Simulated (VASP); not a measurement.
Cost and result of VASP (PAW) for the band gap of SnTe (rock salt). Gaps are without spin-orbit coupling. Each level names its cell: its own relaxed one, PBE's, or the starting one. A gap is the smallest over the k-mesh and a band path; hybrids may have named points in place of the path, and GW has the mesh alone. Such a gap is an upper bound: without spin-orbit coupling, the valence and conduction bands of SnTe can cross near L, between the sampled points, so the smallest gaps here may really be zero. The cost counts the self-consistent run with its band path or extra points (for GW, with the PBE run and the diagonalisation ahead of it), each on the mesh and cut-off of its row, so the ratios hold those differences too. With PBE it took about 30 core-seconds. Times come from single runs on busy shared machines, so they are rough: good to a factor of about 2.

Unless said otherwise, spin-orbit coupling is left out, though it shifts the bands of the heavy elements here.

```json
[
 {"level": "PBE (own cell)", "k-mesh": "8×8×8", "cut-off (eV)": "520", "band gap (eV)": "0.05", "cost over PBE": "reference"},
 {"level": "PBE-D4 (own cell)", "k-mesh": "8×8×8", "cut-off (eV)": "520", "band gap (eV)": "0.08", "cost over PBE": "within a factor of 2"},
 {"level": "AM05 (own cell)", "k-mesh": "8×8×8", "cut-off (eV)": "520", "band gap (eV)": "0.08", "cost over PBE": "within a factor of 2"},
 {"level": "optB88-vdW (own cell)", "k-mesh": "8×8×8", "cut-off (eV)": "520", "band gap (eV)": "0.13", "cost over PBE": "about 3 times"},
 {"level": "rev-vdW-DF2 (own cell)", "k-mesh": "8×8×8", "cut-off (eV)": "520", "band gap (eV)": "0.02", "cost over PBE": "about 3 times"},
 {"level": "r2SCAN (own cell)", "k-mesh": "8×8×8", "cut-off (eV)": "520", "band gap (eV)": "0.13", "cost over PBE": "about 4 times"},
 {"level": "revTPSS (starting cell)", "k-mesh": "8×8×8", "cut-off (eV)": "520", "band gap (eV)": "0.05", "cost over PBE": "about 5 times"},
 {"level": "r2SCAN+rVV10 (own cell)", "k-mesh": "8×8×8", "cut-off (eV)": "520", "band gap (eV)": "0.05", "cost over PBE": "about 7 times"},
 {"level": "HSE06 (PBE cell)", "k-mesh": "6×6×6", "cut-off (eV)": "520", "band gap (eV)": "…", "cost over PBE": "…"}
]
```

**Question.** What belongs in the gaps?

**Answer.** 
- HSE06 (PBE cell), band gap (eV): 0.26
- HSE06 (PBE cell), cost over PBE: about 50 times

Left out are levels that failed, ran on another kind of processor or have no fit band path; at most nine are shown.

The compound is SnTe in the rock salt structure, which distorts at low temperature.
